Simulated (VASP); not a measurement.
# Ti₄HS₈Cl: molecular dynamics with a thermostat, by thermostat

Ti₄HS₈Cl, slab, 14 atoms in the cell. PBE, molecular dynamics; PAW potentials S, Ti, Cl, H (PBE set).

| Thermostat | Mean temperature (K) | Rise of the mean potential energy above the start (meV/atom) | Electronic steps per ionic step after the first |
|---|---|---|---|
| friction on the slab alone, molecule free | 1437 | -40.9 | 4.2 |
| friction on all atoms | 693 | -33.5 | 4.5 |
| friction on the molecule alone | 459 | -60.7 | 4.4 |
| Nose-Hoover on all atoms | 496 | -78.5 | 5.0 |
| none (NVE) | 1247 | -69.0 | 5.0 |

Limits: molecule and slab give off energy as they settle or react, and that heats the run; 98 fs of 14 atoms are too short for converged averages.

## Input of the first row

INCAR:
```
SYSTEM = Ti4HS8Cl
GGA = PE
PREC = Normal
ENCUT = 260
EDIFF = 1E-5
NELMIN = 4
NELM = 60
ALGO = Fast
LREAL = Auto
LASPH = .TRUE.
ISMEAR = -1
SIGMA = 0.05
ISYM = 0
LWAVE = .FALSE.
LCHARG = .FALSE.
IBRION = 0
NSW = 195
POTIM = 0.5
TEBEG = 500
TEEND = 500
ISIF = 0
RANDOM_SEED = 135417 0 0
MDALGO = 3
LANGEVIN_GAMMA = 20 20 0 0
KPAR = 2
NCORE = 2
```

KPOINTS:
```
k-points
0
Monkhorst-Pack
  2 2 1
```

POSCAR:
```
Ti4HS8Cl
1.0
    6.8240011452      0.0000000000      0.0000000000
   -3.4120005726      5.9097583472      0.0000000000
    0.0000000000      0.0000000000     22.0599000000
S Ti Cl H
8 4 1 1
Selective dynamics
Direct
    0.3333333334      0.1666666667      0.3626489694  F F F
    0.3333333334      0.6666666667      0.3626489694  F F F
    0.8333333333      0.1666666667      0.3626489694  F F F
    0.8333333333      0.6666666667      0.3626489694  F F F
    0.1666666666      0.3333333333      0.4917293369  T T T
    0.1666666667      0.8333333333      0.4917293369  T T T
    0.6666666666      0.3333333333      0.4917293369  T T T
    0.6666666666      0.8333333333      0.4917293369  T T T
    0.0000000000      0.0000000000      0.4271891532  T T T
    0.0000000000      0.5000000000      0.4271891532  T T T
    0.5000000000      0.0000000000      0.4271891532  T T T
    0.5000000000      0.5000000000      0.4271891532  T T T
    0.8333333333      0.6666666666      0.5742319775  T T T
    0.8955947563      0.7272418561      0.6291914288  T T T
```

Commands:
```
cat potpaw_PBE.64/S/POTCAR potpaw_PBE.64/Ti/POTCAR potpaw_PBE.64/Cl/POTCAR potpaw_PBE.64/H/POTCAR > POTCAR
mpirun -np 4 vasp_std > vasp.out
```

Changes of the last row against the first:
```
- MDALGO = 3
- LANGEVIN_GAMMA = 20 20 0 0
+ MDALGO = 1
+ ANDERSEN_PROB = 0.0
```

VASP 6.6.1 took 1277 s on 4 cores (Intel Xeon Platinum 8175M @ 2.50GHz (Skylake/Cascade Lake)), a shared host.
